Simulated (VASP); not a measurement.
Given:

```xyz
64
Lattice="11.5674 0.0000 0.0000 0.0000 11.5674 0.0000 0.0000 0.0000 11.5674" Properties=species:S:1:pos:R:3 pbc="T T T"
Ge     5.7837     0.0000     0.0000
Ge     7.2296     1.4459     1.4459
Ge     8.6755     2.8918     0.0000
Ge    10.1215     4.3378     1.4459
Ge     8.6755     0.0000     2.8918
Ge    10.1215     1.4459     4.3378
Ge     0.0000     0.0000     0.0000
Ge     1.4459     1.4459     1.4459
Ge     2.8918     2.8918     0.0000
Ge     4.3378     4.3378     1.4459
Ge     5.7837     5.7837     0.0000
Ge     7.2296     7.2296     1.4459
Ge     8.6755     8.6755     0.0000
Ge    10.1215    10.1215     1.4459
Ge     2.8918     0.0000     2.8918
Ge     4.3378     1.4459     4.3378
Ge     5.7837     2.8918     2.8918
Ge     7.2344     4.3855     4.3784
Ge     8.6755     5.7837     2.8918
Ge    10.1215     7.2296     4.3378
Ge     5.7837     0.0000     5.7837
Ge     7.2296     1.4459     7.2296
Ge     8.6755     2.8918     5.7837
Ge    10.1215     4.3378     7.2296
Ge     8.6755     0.0000     8.6755
Ge    10.1215     1.4459    10.1215
Ge     0.0000     5.7837     0.0000
Ge     1.4459     7.2296     1.4459
Ge     2.8918     8.6755     0.0000
Ge     4.3378    10.1215     1.4459
Ge     0.0000     2.8918     2.8918
Ge     1.4459     4.3378     4.3378
Ge     2.8918     5.7837     2.8918
Ge     4.3486     7.2491     4.3419
Ge     5.7837     8.6755     2.8918
Ge     7.2296    10.1215     4.3378
Ge     0.0000     0.0000     5.7837
Ge     1.4459     1.4459     7.2296
Ge     2.8918     2.8918     5.7837
Ge     4.3502     4.3857     7.2465
Ge     7.2053     7.1878     7.2474
Ge     8.6755     8.6755     5.7837
Ge    10.1215    10.1215     7.2296
Ge     2.8918     0.0000     8.6755
Ge     4.3378     1.4459    10.1215
Ge     5.7837     2.8918     8.6755
Ge     7.2296     4.3378    10.1215
Ge     8.6755     5.7837     8.6755
Ge    10.1215     7.2296    10.1215
Ge     0.0000     8.6755     2.8918
Ge     1.4459    10.1215     4.3378
Ge     0.0000     5.7837     5.7837
Ge     1.4459     7.2296     7.2296
Ge     2.8918     8.6755     5.7837
Ge     4.3378    10.1215     7.2296
Ge     0.0000     2.8918     8.6755
Ge     1.4459     4.3378    10.1215
Ge     2.8918     5.7837     8.6755
Ge     4.3378     7.2296    10.1215
Ge     5.7837     8.6755     8.6755
Ge     7.2296    10.1215    10.1215
Ge     0.0000     8.6755     8.6755
Ge     1.4459    10.1215    10.1215
Sn     5.7783     5.7555     5.8231
```
Cell charge -2.

Calculation: PBE GGA, VASP's PBE PAW potentials (set 64) (plane waves; VASP 6.6.1). Run with PREC = Normal, LREAL = Auto, ISYM = 0, NELECT = 258.0, EDIFF = 1E-5, 400 eV cut-off, 1×1×1 Γ-centred mesh, Gaussian smearing of 0.050 eV, potentials Ge Sn.

The cell is charged, with a uniform compensating background. The supercell is sampled at Γ alone, which is coarse: total energies, pressure and levels can be off, energies of defects by several tenths of an eV.

Question: The ions are relaxed. Which structure does the run end with?

Answer: 
```xyz
64
Lattice="11.5674 0.0000 0.0000 0.0000 11.5674 0.0000 0.0000 0.0000 11.5674" Properties=species:S:1:pos:R:3 pbc="T T T"
Ge     5.7975    11.5567    11.5607
Ge     7.2205     1.4478     1.4490
Ge     8.6871     2.8771    11.5578
Ge    10.1210     4.3478     1.4474
Ge     8.6868    11.5517     2.8837
Ge    10.1225     1.4482     4.3457
Ge     0.0106    11.5533    11.5566
Ge     1.4347     1.4550     1.4529
Ge     2.9026     2.8813    11.5619
Ge     4.3332     4.3532     1.4518
Ge     5.7934     5.7700    11.5578
Ge     7.2155     7.2363     1.4468
Ge     8.6840     8.6646    11.5584
Ge    10.1125    10.1329     1.4535
Ge     2.9035    11.5609     2.8862
Ge     4.3339     1.4556     4.3528
Ge     5.7940     2.8608     2.8639
Ge     7.2946     4.2807     4.2777
Ge     8.7095     5.7787     2.8601
Ge    10.1176     7.2381     4.3527
Ge     5.7937    11.5547     5.7735
Ge     7.2139     1.4531     7.2324
Ge     8.7096     2.8581     5.7791
Ge    10.1194     4.3526     7.2356
Ge     8.6821    11.5585     8.6655
Ge    10.1121     1.4543    10.1314
Ge     0.0093     5.7685    11.5618
Ge     1.4242     7.2463     1.4463
Ge     2.9012     8.6651    11.5590
Ge     4.3225    10.1465     1.4456
Ge     0.0149     2.8799     2.8821
Ge     1.4304     4.3518     4.3503
Ge     2.8810     5.7677     2.8627
Ge     4.2498     7.3241     4.2711
Ge     5.8013     8.6884     2.8597
Ge     7.2178    10.1388     4.3520
Ge     0.0092    11.5547     5.7719
Ge     1.4257     1.4452     7.2424
Ge     2.8800     2.8598     5.7708
Ge     4.2424     4.2746     7.3269
Ge     7.2967     7.3194     7.3272
Ge     8.7070     8.6850     5.7731
Ge    10.1213    10.1453     7.2444
Ge     2.9025    11.5520     8.6669
Ge     4.3242     1.4464    10.1430
Ge     5.8000     2.8587     8.6905
Ge     7.2176     4.3498    10.1404
Ge     8.7115     5.7638     8.6949
Ge    10.1260     7.2474    10.1439
Ge     0.0096     8.6652     2.8858
Ge     1.4223    10.1490     4.3420
Ge     0.0114     5.7705     5.7731
Ge     1.4265     7.2382     7.2323
Ge     2.8753     8.6919     5.7739
Ge     4.3326    10.1405     7.2346
Ge     0.0106     2.8792     8.6685
Ge     1.4213     4.3450    10.1480
Ge     2.8709     5.7779     8.6978
Ge     4.3312     7.2391    10.1425
Ge     5.7935     8.6921     8.6973
Ge     7.2245    10.1489    10.1461
Ge     0.0118     8.6645     8.6638
Ge     1.4334    10.1330    10.1319
Sn     5.7881     5.7751     5.7854
```
Cell charge -2.

Question: How much energy does the relaxation gain?

Answer: The energy (σ→0) changes by -11.0 meV/atom, in 12 ionic steps.

```json
[
 {"step": "1", "E(σ→0) (eV)": "-271.3025", "max force (eV/Å)": "2.223", "pressure (GPa)": "4.93", "volume (Å³)": "1547.77"},
 {"step": "2", "E(σ→0) (eV)": "-271.7445", "max force (eV/Å)": "0.725", "pressure (GPa)": "4.79", "volume (Å³)": "1547.77"},
 {"step": "3", "E(σ→0) (eV)": "-271.7955", "max force (eV/Å)": "0.565", "pressure (GPa)": "4.77", "volume (Å³)": "1547.77"},
 {"step": "4", "E(σ→0) (eV)": "-271.8728", "max force (eV/Å)": "0.258", "pressure (GPa)": "4.71", "volume (Å³)": "1547.77"},
 {"step": "5", "E(σ→0) (eV)": "-271.9068", "max force (eV/Å)": "0.298", "pressure (GPa)": "4.64", "volume (Å³)": "1547.77"},
 {"step": "6", "E(σ→0) (eV)": "-271.9651", "max force (eV/Å)": "0.233", "pressure (GPa)": "4.62", "volume (Å³)": "1547.77"},
 {"step": "7", "E(σ→0) (eV)": "-271.9665", "max force (eV/Å)": "0.232", "pressure (GPa)": "4.63", "volume (Å³)": "1547.77"},
 {"step": "8", "E(σ→0) (eV)": "-271.9940", "max force (eV/Å)": "0.096", "pressure (GPa)": "4.70", "volume (Å³)": "1547.77"},
 {"step": "9", "E(σ→0) (eV)": "-271.9981", "max force (eV/Å)": "0.131", "pressure (GPa)": "4.72", "volume (Å³)": "1547.77"},
 {"step": "10", "E(σ→0) (eV)": "-272.0057", "max force (eV/Å)": "0.048", "pressure (GPa)": "4.73", "volume (Å³)": "1547.77"},
 {"step": "11", "E(σ→0) (eV)": "-272.0061", "max force (eV/Å)": "0.053", "pressure (GPa)": "4.73", "volume (Å³)": "1547.77"},
 {"step": "12", "E(σ→0) (eV)": "-272.0080", "max force (eV/Å)": "0.023", "pressure (GPa)": "4.73", "volume (Å³)": "1547.77"}
]
```

The cell is a supercell with a defect, built from Ge (diamond): Sn_Ge, charge -2. Sn has as many valence electrons as Ge, so the two extra electrons go into the host's conduction band, not into a level of the defect: this is no true charge state of Sn_Ge. The run is not spin-polarised, so no state with unpaired spins was tried.
